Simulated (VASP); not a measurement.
Al: single point with PBE

Al, a slab with vacuum:

```
Al
1.0
     2.85749    0.00000    0.00000
    -1.42874    2.47465    0.00000
     0.00000    0.00000   16.00000
Al
1
Direct
  0.00000 0.00000 0.50000
```

The slab is cut from a database's or a generator's crystal, which needn't be the stable form of the element.

```json
{
 "Program": "VASP 6.6.1",
 "Task": "single point",
 "Functional": "PBE",
 "Potentials or basis": "VASP PAW PBE potentials, release 64 (Al)",
 "Cutoff": "520 eV",
 "k mesh": "16 × 16 × 1",
 "Occupations": "fermi-dirac, width 0.08 eV",
 "Spin": "no spin polarisation"
}
```

```json
{
 "Band gap on the k mesh": "none (metal or under the smearing width)"
}
```

Levels at points of the mesh, in eV from the Fermi level:
| k point | band 1 | band 2 | band 3 | band 4 | band 5 | band 6 |
| --- | --- | --- | --- | --- | --- | --- |
| (0.00, 0.00, 0.00) | -8.07 | -1.68 | 2.91 | 4.21 | 4.54 | 6.66 |
| (0.50, 0.00, 0.00) | -2.43 | -1.92 | 3.52 | 4.79 | 8.34 | 8.36 |

Run time: 29 s on 1 thread of Intel(R) Xeon(R) Platinum 8488C (Sapphire Rapids) (shared host), peak memory 0.23 GiB.
